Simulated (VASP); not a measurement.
Consider the following.

TlBr has the cubic space group Pm-3m (No. 221), the CsCl type structure, Pearson symbol cP2. Cell: a = 4.152 Å, b = 4.152 Å, c = 4.152 Å, α = 90.00°, β = 90.00°, γ = 90.00°. Tl on 1a has no neighbour by this rule. Br on 1b is coordinated by no neighbour by this rule. (Neighbours: up to the widest gap in distance over summed covalent radii, below 1.35, at either atom; cation-cation and far metal-metal contacts left out.)

The numbers are results of vdW-DF2, VASP's PBE PAW potentials (set 64) (plane waves; VASP), not measurements. Run with 520 eV cut-off, 7×7×7 Γ-centred mesh, Gaussian smearing of 0.050 eV, potentials Tl_d Br.

Question: Give the energy at these volumes per atom, relative to the lowest: 33.59, 34.66, 35.73, 36.81, 37.88 Å³.

Answer: 9.7, 2.4, 0.0, 1.8, 7.0 meV/atom. A third-order Birch-Murnaghan fit gives B0 = 20.4 GPa and B0′ = 4.9.

The compound is TlBr in the CsCl type structure. It was relaxed first, which changed the volume by +13 %.
